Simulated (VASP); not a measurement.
# ZrGeIr in VASP: a series of runs, part 2 of 2

VASP 6.6.1.

## 4. Single point, PBEsol

Contents of INCAR:

```
  PREC = Accurate
  ENCUT = 520
  EDIFF = 1E-6
  ISMEAR = -1
  SIGMA = 0.1939
  LREAL = Auto
  LASPH = True
  NELM = 60
  ALGO = Normal
  ISIF = 2
  LWAVE = False
  LCHARG = True
  GGA = PS
  LELF = True
  LVHAR = True
  NBANDS = 138
  ISYM = 0
```

Contents of KPOINTS:

```
Automatic mesh
0
Gamma
  1 1 1
  0.25 0.25 0.25
```

Contents of POSCAR:

```
ZrGeIr
1.0
    7.6545470000      0.2839950000     -0.0721760000
    0.2839950000      7.2242080000     -0.0962080000
   -0.0721760000     -0.0962080000      7.2686380000
Zr Ge Ir
7 7 7
Direct
    0.4737853009      0.5881365533      0.5428493439
    0.9185082225      0.0214880327      0.1141356290
    0.8393860217      0.3291963032      0.7678987237
    0.9643873181      0.6980545671      0.5693036375
    0.2653780668      0.3221267963      0.9008712639
    0.2539687173      0.9341534966      0.6949319096
    0.1475911307      0.2579930316      0.4814201135
    0.5515054892      0.6321457952      0.8774375533
    0.6399388167      0.3437437312      0.0636395871
    0.0425266063      0.5186748901      0.1878184158
    0.7418643780      0.4082805880      0.4323098306
    0.4236566728      0.1391949240      0.2865298161
    0.2245000687      0.8701730335      0.2726268834
    0.6201874730      0.8729996629      0.2491506941
    0.1661791034      0.6956211995      0.8999071721
    0.8195284456      0.0752723448      0.3965996225
    0.8742608036      0.6806539962      0.9343374931
    0.5667937875      0.9742785559      0.9134743400
    0.3727492514      0.5413743380      0.1729143881
    0.5068481184      0.2042801648      0.6620107723
    0.8564216180      0.0128905330      0.7430915199
```

Potentials or basis: VASP PAW PBE potentials, release 64 (Zr_sv, Ge_d, Ir).

On the command line:

```sh
cat potpaw_PBE.64/Zr_sv/POTCAR potpaw_PBE.64/Ge_d/POTCAR potpaw_PBE.64/Ir/POTCAR > POTCAR
mpirun -np 1 vasp_std > vasp.out
```

OUTCAR:

```text
PREC = Accurate
   ENCUT = 520
   EDIFF = 1E-6
   ISMEAR = -1
   LREAL = Auto
   LASPH = True
   NELM = 60
   ISIF = 2
   GGA = PS
   ISYM = 0

 ion  position               nearest neighbor table
   1  0.474  0.588  0.543-  11 2.48   8 2.51  19 2.80  20 2.92   6 3.10  14 3.28  13 3.34  15 3.57
                             7 3.60   3 3.63   5 3.73
   2  0.919  0.021  0.114-  16 2.22  21 2.73  13 2.75  17 2.80  14 2.80   9 3.06  18 3.08  15 3.29
                             3 3.42   7 3.63
   3  0.839  0.329  0.768-  21 2.28  11 2.60   9 2.66  17 2.81  20 2.85   8 3.09   7 3.18  16 3.23
                             4 3.28   5 3.38   2 3.42  18 3.62   1 3.63
   4  0.964  0.698  0.569-  21 2.66  17 2.76  15 2.83  11 2.94   6 3.01  10 3.08  16 3.15   3 3.28
                            13 3.30   7 3.43
   5  0.265  0.322  0.901-  20 2.64  19 2.66  15 2.75  10 2.98   9 3.10   6 3.15   7 3.19   8 3.26
                            18 3.28  12 3.30   3 3.38   1 3.73
   6  0.254  0.934  0.695-  15 2.45  20 2.87  18 2.88   7 2.90   4 3.01  21 3.08   1 3.10  13 3.10
                             5 3.15   8 3.32
   7  0.148  0.258  0.481-  12 2.64   6 2.90  10 2.94  16 2.97  20 3.03  13 3.17   3 3.18   5 3.19
                            11 3.23   4 3.43  21 3.56   1 3.60  19 3.63   2 3.63
   8  0.552  0.632  0.877-  18 2.49   1 2.51  17 2.55   9 2.56  19 2.69  15 2.96   3 3.09   5 3.26
                             6 3.32
   9  0.640  0.344  0.064-  19 2.53   8 2.56   3 2.66  11 2.81  12 2.86  18 2.95   2 3.06   5 3.10

  10  0.043  0.519  0.188-  17 2.49  19 2.55  15 2.71   7 2.94   5 2.98   4 3.08
  11  0.742  0.408  0.432-  16 2.44   1 2.48   3 2.60   9 2.81   4 2.94  20 2.98   7 3.23
  12  0.424  0.139  0.287-  14 2.36  13 2.56   7 2.64  20 2.83   9 2.86  19 3.04  18 3.12  16 3.12
                             5 3.30
  13  0.225  0.870  0.273-  12 2.56  19 2.64   2 2.75  15 3.00   6 3.10   7 3.17   4 3.30   1 3.34

  14  0.620  0.873  0.249-  12 2.36  16 2.41  18 2.58   2 2.80   1 3.28
  15  0.166  0.696  0.900-  17 2.27   6 2.45  10 2.71  19 2.72   5 2.75   4 2.83   8 2.96  13 3.00
                             2 3.29  21 3.38   1 3.57
  16  0.820  0.075  0.397-   2 2.22  14 2.41  11 2.44  21 2.58   7 2.97  12 3.12   4 3.15  20 3.17
                             3 3.23
  17  0.874  0.681  0.934-  15 2.27  10 2.49   8 2.55   4 2.76   2 2.80  21 2.80   3 2.81  18 3.05

  18  0.567  0.974  0.913-   8 2.49  20 2.52  14 2.58  21 2.60   6 2.88   9 2.95  17 3.05   2 3.08
                            12 3.12   5 3.28   3 3.62
  19  0.373  0.541  0.173-   9 2.53  10 2.55  13 2.64   5 2.66   8 2.69  15 2.72   1 2.80  12 3.04
                             7 3.63
  20  0.507  0.204  0.662-  18 2.52   5 2.64  12 2.83   3 2.85   6 2.87   1 2.92  21 2.97  11 2.98
                             7 3.03  16 3.17
  21  0.856  0.013  0.743-   3 2.28  16 2.58  18 2.60   4 2.66   2 2.73  17 2.80  20 2.97   6 3.08
                            15 3.38   7 3.56

IMPORTANT INFORMATION: All symmetrisations will be switched off!
NOSYMM: (Re-)initialisation of all symmetry stuff for point group C_1.

----------------------------------------------------------------------------------------

                                     Primitive cell

  volume of cell :     401.2507

  direct lattice vectors                    reciprocal lattice vectors
     7.654547000  0.283995000 -0.072176000     0.130843143 -0.005127251  0.001231380
     0.283995000  7.224208000 -0.096208000    -0.005127251  0.138648800  0.001784249
    -0.072176000 -0.096208000  7.268638000     0.001231380  0.001784249  0.137613200

  length of vectors
     7.660153544  7.230428090  7.269632984     0.130949353  0.138755043  0.137630275

  position of ions in fractional coordinates (direct lattice)
     0.473785301  0.588136553  0.542849344
     0.918508223  0.021488033  0.114135629
     0.839386022  0.329196303  0.767898724
     0.964387318  0.698054567  0.569303637
[... 77 lines left out ...]
   NGX,Y,Z   is equivalent  to a cutoff of  13.02, 12.42, 12.35 a.u.
[... 20 lines left out ...]
   TEBEG  =    0.0;   TEEND  =   0.0 temperature during run
   PSTRESS=    0.0 pullay stress
   NELECT =     245.0000    total number of electrons
   NUPDOWN=      -1.0000    fix difference up-down
   EMIN   =  10.00;   EMAX   =-10.00  energy-range for DOS
   EFERMI =   0.00;   METHOD = LEGACY
   ISMEAR =    -1;   SIGMA  =   0.19  broadening in eV -4-tet -1-fermi 0-gaus
   EFERMI_NEDOS =   21; number of points for ismear=-14 and -15
   IALGO  =     38    algorithm
   IMIX   =      4    mixing-type and parameters
     AMIX     =   0.40;   BMIX     =  1.00
     AMIX_MAG =   1.60;   BMIX_MAG =  1.00
  volume/ion in A,a.u.               =      19.11       128.94
  Fermi-wavevector in a.u.,A,eV,Ry     =   1.388859  2.624564 26.244691  1.928930
  Thomas-Fermi vector in A             =   2.512945
   LORBIT       =      0    0 simple, 1 ext, 2 COOP (PROOUT), +10 PAW based schemes
   GGA     = PS    functional components
   LHFCALC =     F    Hartree Fock is set to
   AEXX    =    0.0000 exact exchange contribution
   IVDW    =     0    specifies the selected vdW correction
   LEPSILON=     F    determine dielectric tensor
   LRPA    =     F    only Hartree local field effects (RPA)
 non-spin polarized calculation
  energy-cutoff  :      520.00
  volume of cell :      401.25
 maximum number of plane-waves:     10809
 NGX is ok and might be reduce to    56
   NGX = 29   NGY = 27   NGZ = 27

 number of electron     244.9999964 magnetization

 Free energy of the ion-electron system (eV)
  ---------------------------------------------------
  ext. energy  EPLUGINS =         0.00000000
  ---------------------------------------------------
  free energy    TOTEN  =      -166.99903243 eV

  energy without entropy =     -164.94419239  energy(sigma->0) =     -165.97161241

 E-fermi :   8.0583     XC(G=0): -11.8122

 val. band max:        7.9875748342   @ k =   0.2500   0.2500   0.2500
 cond. band min:       8.1733115530   @ k =   0.2500   0.2500   0.2500
 fundamental gap:      0.1857367188
 Fermi energy:         8.0583454281

 k-point     1 :       0.2500    0.2500    0.2500
  band No.  band energies     occupation
      1     -41.0311      2.00000
      2     -41.0259      2.00000
      3     -40.9258      2.00000
      4     -40.8707      2.00000
      5     -40.7237      2.00000
      6     -40.5368      2.00000
[... 126 lines left out ...]
    133       9.4055      0.00192
    134       9.5059      0.00114
 [bands above 134 left out]

------------------------ aborting loop because EDIFF is reached ----------------------------------------

  FORCE on cell =-STRESS in cart. coord.  units (eV):
  Direction    XX          YY          ZZ          XY          YZ          ZX
  --------------------------------------------------------------------------------------
  -------------------------------------------------------------------------------------
  Total        5.7792315      8.8417062     13.3441221      4.1724983      1.1499379     -5.5956954
  in kB       23.0762334     35.3045686     53.2825297     16.6606136      4.5916548    -22.3433814
  external PRESSURE =      37.2211106 kB  Pullay stress =       0.0000000 kB

 VOLUME and BASIS-vectors are now :
 -----------------------------------------------------------------------------
  energy-cutoff  :      520.00
  volume of cell :      401.25
      direct lattice vectors                 reciprocal lattice vectors
     7.654547000  0.283995000 -0.072176000     0.130843143 -0.005127251  0.001231380
     0.283995000  7.224208000 -0.096208000    -0.005127251  0.138648800  0.001784249
    -0.072176000 -0.096208000  7.268638000     0.001231380  0.001784249  0.137613200

 POSITION                                       TOTAL-FORCE (eV/Angst)
 -----------------------------------------------------------------------------------
      3.75446      4.33115      3.85500        -2.328886      0.526573     -1.967029
      7.02863      0.40510      0.76125         2.142166     -0.032097     -4.697878
      6.46319      2.54269      5.48932         1.283548      3.330466      1.317156
      7.53910      5.26200      4.00130        -0.170670     -0.626092     -1.299019
      2.05781      2.31581      6.49796         0.403015     -0.365341     -0.020280
      2.15915      6.75379      4.94300         0.177963      1.025213      0.063013
[... 13 lines left out ...]
      3.88993      1.55601      4.75568        -0.436376      0.734530     -1.326466
      6.50555      0.26485      5.33821         0.179400     -3.349483      0.089962
 -----------------------------------------------------------------------------------
    total drift:                               -0.005160     -0.000620     -0.002176

  FREE ENERGIE OF THE ION-ELECTRON SYSTEM (eV)
  ---------------------------------------------------
  free  energy   TOTEN  =      -166.9990324269 eV

  energy  without entropy=     -164.9441923891  energy(sigma->0) =     -165.97161241
```

It took 11 min on 1 thread of AMD EPYC 7R13, shared host; peak memory 0.42 GiB.

What came out:

| Property | Result |
| --- | --- |
| Free energy | -166.9990 eV |
| Pressure | 3.7 GPa |
| Largest force | 5.163 eV/Å |

Forces on the atoms (eV/Å):
```
Zr  -2.329  0.527 -1.967
Zr   2.142 -0.032 -4.698
Zr   1.284  3.330  1.317
Zr  -0.171 -0.626 -1.299
Zr   0.403 -0.365 -0.020
Zr   0.178  1.025  0.063
Zr  -0.752  0.733 -1.258
Ge  -0.770  1.016  1.560
Ge  -0.152 -0.582  1.240
Ge  -0.517 -0.560  1.023
Ge   1.109 -0.119 -1.764
Ge   0.056  1.675  0.242
Ge  -0.068 -1.275  0.820
Ge   0.038 -2.525 -0.585
Ir   5.014  0.232 -0.666
Ir  -1.306  0.802  4.928
Ir  -4.894  0.186  0.523
Ir   0.663 -0.843  1.030
Ir   0.331  0.016  0.746
Ir  -0.436  0.735 -1.326
Ir   0.179 -3.349  0.090
```

Stress tensor (GPa, compression positive):
```
 2.31  1.67 -2.23
 1.67  3.53  0.46
-2.23  0.46  5.33
```

Caveat: the k points lie up to 0.87 Å⁻¹ apart; the PAW data sets were made with another functional, which shifts forces and pressure a little; spin-orbit coupling is left out, which moves the levels of the heavy elements.

## 5. Single point, PBEsol

Contents of INCAR:

```
ALGO = Normal
EDIFF = 1E-6
ENCUT = 520
GGA = PS
ISIF = 2
ISMEAR = -1
ISYM = 0
LASPH = T
LCHARG = F
LREAL = Auto
LWAVE = F
NBANDS = 138
NELM = 100
PREC = Accurate
SIGMA = 0.05
```

KPOINTS is that of step 4.

Contents of POSCAR:

```
ZrGeIr
1.0
    7.6545470000      0.2839950000     -0.0721760000
    0.2839950000      7.2242080000     -0.0962080000
   -0.0721760000     -0.0962080000      7.2686380000
Zr Ge Ir
7 7 7
Direct
    0.4065671876      0.6152084352      0.5352439297
    0.9874798368      0.0487419007      0.1027249817
    0.8393747498      0.3648512135      0.7838671175
    0.9469192692      0.6970205606      0.5384671515
    0.2658401065      0.3032258200      0.9107211042
    0.2672998573      0.9611655567      0.6868839046
    0.0786230197      0.2656459057      0.4421235390
    0.4986526124      0.6736752602      0.8987095932
    0.6445085253      0.2649091518      0.0831948746
    0.0135206932      0.4852366137      0.1513599265
    0.7154731074      0.4520393492      0.4445999084
    0.4149464636      0.1834107125      0.3270191408
    0.1867172663      0.8132130049      0.3009382366
    0.6230616631      0.8603578753      0.2318377128
    0.1589359103      0.7143160420      0.9038818931
    0.7897800549      0.0920781079      0.4139779441
    0.8508711213      0.7214384043      0.9855753746
    0.6043210934      0.9761393012      0.9002423685
    0.3770643135      0.5311203955      0.2052073614
    0.5216153543      0.2066817642      0.6588870637
    0.9184065015      0.9830811777      0.7398840308
```

On the command line:

```sh
cat potpaw_PBE.64/Zr_sv/POTCAR potpaw_PBE.64/Ge_d/POTCAR potpaw_PBE.64/Ir/POTCAR > POTCAR
mpirun -np 1 vasp_std > vasp.out
```

Run time: 7.9 min. Hardware: 1 thread of AMD EPYC 7R13, shared host; peak memory 0.41 GiB.

It converged, with:

```yaml
Free_energy: -169.6624 eV
Pressure: -2.4 GPa
Largest_force: 2.417 eV/Å
```

Forces in eV/Å, atoms in the order of the input:
```
Zr  -0.012 -1.124  0.779
Zr  -0.574  0.161 -0.115
Zr  -0.116 -0.297  1.113
Zr   0.113  0.364  0.215
Zr   0.972  1.389 -0.111
Zr   0.406  0.086  0.814
Zr  -0.532  0.728  0.647
Ge   0.002 -1.076  0.847
Ge  -0.430  0.369  0.461
Ge   0.426 -0.615  0.177
Ge  -0.074 -1.058 -0.733
Ge   0.318 -0.257  0.380
Ge   0.650  0.329 -0.243
Ge   0.346 -0.531 -0.045
Ir   1.409 -0.624 -0.447
Ir  -0.273  0.591  0.368
Ir  -2.266 -0.194 -0.709
Ir  -0.266  0.533 -0.278
Ir   0.149 -1.043 -2.176
Ir  -0.824  1.856 -0.641
Ir   0.577  0.413 -0.300
```

Stress tensor (GPa, compression positive):
```
-3.87  0.59 -1.15
 0.59 -1.36  1.60
-1.15  1.60 -2.10
```

Levels at points of the mesh, in eV from the Fermi level:
| k point | band 118 | band 119 | band 120 | band 121 | band 122 | band 123 | band 124 | band 125 | band 126 | band 127 |
| --- | --- | --- | --- | --- | --- | --- | --- | --- | --- | --- |
| (0.25, 0.25, 0.25) | -0.57 | -0.52 | -0.43 | -0.28 | -0.12 | 0.00 | 0.12 | 0.21 | 0.27 | 0.40 |

Caveat: the k points lie up to 0.87 Å⁻¹ apart; the PAW data sets were made with another functional, which shifts forces and pressure a little; spin-orbit coupling is left out, which moves the levels of the heavy elements.

## 6. Single point, PBEsol

Contents of INCAR:

```
SYSTEM = ZrGeIr
PREC = Accurate
ENCUT = 520
EDIFF = 1E-7
ISMEAR = -1
SIGMA = 0.05
LREAL = Auto
LASPH = .TRUE.
NELM = 60
ALGO = Normal
ISIF = 2
LWAVE = .FALSE.
LCHARG = .FALSE.
GGA = PS
NBANDS = 138
ISYM = 0
```

KPOINTS is that of step 5.

Contents of POSCAR:

```
ZrGeIr
1.0
    7.6545470000      0.2839950000     -0.0721760000
    0.2839950000      7.2242080000     -0.0962080000
   -0.0721760000     -0.0962080000      7.2686380000
Zr Ge Ir
7 7 7
Direct
    0.3999246405      0.5980973805      0.5506764422
    0.9839135512      0.0552532773      0.0951864368
    0.8405364275      0.3679026793      0.7947532589
    0.9481979003      0.7050261098      0.5494524949
    0.2728340078      0.3244744928      0.9164385555
    0.2807629194      0.9512221079      0.6907598812
    0.0627695586      0.2725635689      0.4555146716
    0.5048832807      0.6514052023      0.9185826626
    0.6278228929      0.2792234788      0.0937141563
    0.0210477224      0.4879844295      0.1534016615
    0.7055086769      0.4438521199      0.4315022868
    0.4213542921      0.1729442147      0.3452882486
    0.2032334580      0.8055558077      0.2940295680
    0.6362079609      0.8493076263      0.2368496180
    0.1644423944      0.7118902415      0.9029498141
    0.7912684814      0.0871120509      0.4133530202
    0.8492661256      0.7124853234      0.9806825460
    0.5942416438      0.9741621445      0.9029978074
    0.3759888833      0.5257390576      0.1945500212
    0.5126668179      0.2115116004      0.6516777075
    0.9198922765      0.9851563534      0.7365626225
```

Potentials or basis: VASP PAW PBE potentials, release 64 (Zr_sv, Ge_d, Ir).

On the command line:

```sh
cat potpaw_PBE.64/Zr_sv/POTCAR potpaw_PBE.64/Ge_d/POTCAR potpaw_PBE.64/Ir/POTCAR > POTCAR
mpirun -np 1 vasp_std > vasp.out
```

Run time: 7.7 min. Hardware: 1 thread of AMD EPYC 7R13, shared host; peak memory 0.41 GiB.

Results (log left out):

| Item | Value |
| --- | --- |
| Free energy | -170.6427 eV |
| Pressure | -2.5 GPa |
| Largest force | 2.327 eV/Å |

Forces on the atoms (eV/Å):
```
Zr  -0.013 -1.355  0.114
Zr  -0.165 -0.320  0.594
Zr  -0.528 -0.230  0.587
Zr  -0.129 -0.704 -0.630
Zr   0.210 -0.682 -1.136
Zr  -0.112  0.816  0.721
Zr   0.138  0.567 -0.004
Ge   0.605  0.298 -0.052
Ge   0.426 -0.726 -0.171
Ge  -0.006 -0.830  0.709
Ge   0.316 -0.541  0.001
Ge  -0.689 -0.432 -0.926
Ge  -0.084  1.108 -0.054
Ge   0.250 -0.389 -0.470
Ir   0.851 -0.416 -0.105
Ir  -0.372  0.503  0.519
Ir  -1.881  0.701 -1.176
Ir   0.494  0.362  0.009
Ir   0.211 -0.638  0.014
Ir  -0.041  2.005  1.029
Ir   0.519  0.903  0.427
```

Stress tensor (GPa, compression positive):
```
-5.07  0.59 -1.13
 0.59 -1.23  1.82
-1.13  1.82 -1.28
```

Levels at points of the mesh, in eV from the Fermi level:
```csv
k point,band 118,band 119,band 120,band 121,band 122,band 123,band 124,band 125,band 126,band 127
"(0.25, 0.25, 0.25)",-0.61,-0.58,-0.44,-0.30,-0.14,0.00,0.14,0.24,0.31,0.37
```

Caveat: the k points lie up to 0.87 Å⁻¹ apart; the PAW data sets were made with another functional, which shifts forces and pressure a little; spin-orbit coupling is left out, which moves the levels of the heavy elements.

## 7. Single point, PBEsol

Contents of INCAR:

```
PREC = Accurate
ENCUT = 520
EDIFF = 1E-6
ISMEAR = -1
SIGMA = 0.05
LREAL = Auto
LASPH = T
NELM = 80
ALGO = Normal
ISIF = 2
LWAVE = F
LCHARG = F
GGA = PS
ISYM = 0
NBANDS = 138
```

KPOINTS is that of step 6.

Contents of POSCAR:

```
ZrGeIr
1.0
    7.6545470000      0.2839950000     -0.0721760000
    0.2839950000      7.2242080000     -0.0962080000
   -0.0721760000     -0.0962080000      7.2686380000
Zr Ge Ir
7 7 7
Direct
    0.3903070286      0.5699617407      0.5610283081
    0.9806812707      0.0559385105      0.0938280849
    0.8432367042      0.3636618665      0.8077911754
    0.9480078265      0.7026745430      0.5558845172
    0.2760076200      0.3365121962      0.9084055763
    0.2858290448      0.9513943580      0.6891916678
    0.0538932735      0.2804270033      0.4573052231
    0.5129976833      0.6436266252      0.9288769301
    0.6240517311      0.2744755846      0.1017928400
    0.0300163694      0.4831514801      0.1674838531
    0.6955989033      0.4284033197      0.4212050969
    0.4173822640      0.1530366641      0.3463866729
    0.2120257571      0.8061158575      0.2917312659
    0.6536103233      0.8421153618      0.2396848231
    0.1692590365      0.7061958437      0.9025484733
    0.7916620507      0.0865269533      0.4134143956
    0.8388784037      0.7146803566      0.9724952399
    0.5897251077      0.9703901773      0.9082452995
    0.3759099798      0.5195839061      0.1882875178
    0.5079211608      0.2214375025      0.6528006728
    0.9250476803      0.9909394359      0.7326783288
```

On the command line:

```sh
cat potpaw_PBE.64/Zr_sv/POTCAR potpaw_PBE.64/Ge_d/POTCAR potpaw_PBE.64/Ir/POTCAR > POTCAR
mpirun -np 1 vasp_std > vasp.out
```

Run time: 8.1 min. Hardware: 1 thread of AMD EPYC 7R13, shared host; peak memory 0.41 GiB.

It converged, with:

- Free energy: -171.0099 eV
- Pressure: -1.9 GPa
- Largest force: 1.996 eV/Å

Forces in eV/Å, atoms in the order of the input:
```
Zr  -0.214 -0.374 -0.241
Zr   0.135 -0.389  0.803
Zr  -0.774  0.075 -0.003
Zr  -0.091 -0.712 -0.732
Zr  -0.782 -1.639 -0.827
Zr  -0.392  0.125  0.432
Zr   0.606 -0.126  0.557
Ge   0.471  0.656 -0.648
Ge   0.458 -1.101 -0.403
Ge  -0.750  0.488 -0.797
Ge   0.464  0.255  0.629
Ge  -0.692 -0.372 -0.794
Ge  -0.022  0.734  0.270
Ge  -0.033 -0.448 -0.400
Ir   0.041  0.006 -0.115
Ir  -0.404  0.432  0.451
Ir   0.540 -0.452 -0.718
Ir   0.374  1.200 -0.425
Ir   0.062 -0.269  1.428
Ir   0.382  1.280  0.672
Ir   0.622  0.632  0.861
```

Stress tensor (GPa, compression positive):
```
-5.50  0.99 -1.47
 0.99  0.14  1.75
-1.47  1.75 -0.45
```

Levels at points of the mesh, in eV from the Fermi level:
```
           k point  band 121  band 122  band 123  band 124  band 125  band 126
(0.25, 0.25, 0.25)     -0.27     -0.16      0.00      0.19      0.28      0.34
```

Caveat: the k points lie up to 0.87 Å⁻¹ apart; the PAW data sets were made with another functional, which shifts forces and pressure a little; spin-orbit coupling is left out, which moves the levels of the heavy elements.
